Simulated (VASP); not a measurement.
Consider the following.

```
MgI2
1.0
    2.06401    -3.57496     0.00000
    2.06401     3.57496     0.00000
    0.00000     0.00000     6.99994
Mg I
1 2
Direct
  0.00000   0.00000   0.00000
  0.33333   0.66667   0.23826
  0.66667   0.33333   0.76174
```

Level of theory: PBEsol GGA, VASP's PBE PAW potentials (set 64) (plane waves; VASP 6.6.1). Settings: 480 eV cut-off, 8×8×6 Γ-centred mesh, Gaussian smearing of 0.050 eV, potentials Mg I.

Without a dispersion term in the relaxation, distances and binding between the weakly bound layers, chains or molecules are unreliable, and so is what depends on them.

Each row applies one change to this cell, which was relaxed at other settings and keeps the small stress of the first row; at a fixed cut-off the stress holds a Pulay part, so it need not integrate to ΔE exactly. Stress is in GPa, positive when the cell is compressed.

| change | ΔE (meV/atom) | σxx | σyy | σzz | largest shear component, with its sign (GPa) | largest force (eV/Å) |
|---|---|---|---|---|---|---|
| none | 0.0 | 0.02 | 0.02 | 0.05 | 0.00 | 0.002 |
| shear strain γ_xy = +0.5 % | 0.0 | 0.02 | 0.02 | 0.05 | -0.08 | 0.003 |
| shear strain γ_xy = -0.5 % | 0.0 | 0.02 | 0.02 | 0.05 | 0.08 | 0.003 |
| shear strain γ_xy = +1.0 % | 0.2 | 0.02 | 0.03 | 0.05 | -0.16 | 0.005 |
| shear strain γ_xy = -1.0 % | 0.2 | 0.02 | 0.03 | 0.05 | 0.16 | 0.005 |
| shear strain γ_xy = +1.5 % with the ions relaxed | 0.4 | 0.02 | 0.03 | 0.04 | -0.25 | 0.004 |
| shear strain γ_xy = -1.5 % with the ions relaxed | 0.4 | 0.02 | 0.03 | 0.04 | 0.25 | 0.004 |

Failed runs are left out, and for metals the shear rows, which the mesh's noise covers.

The compound is MgI2 in the 1T layered structure.
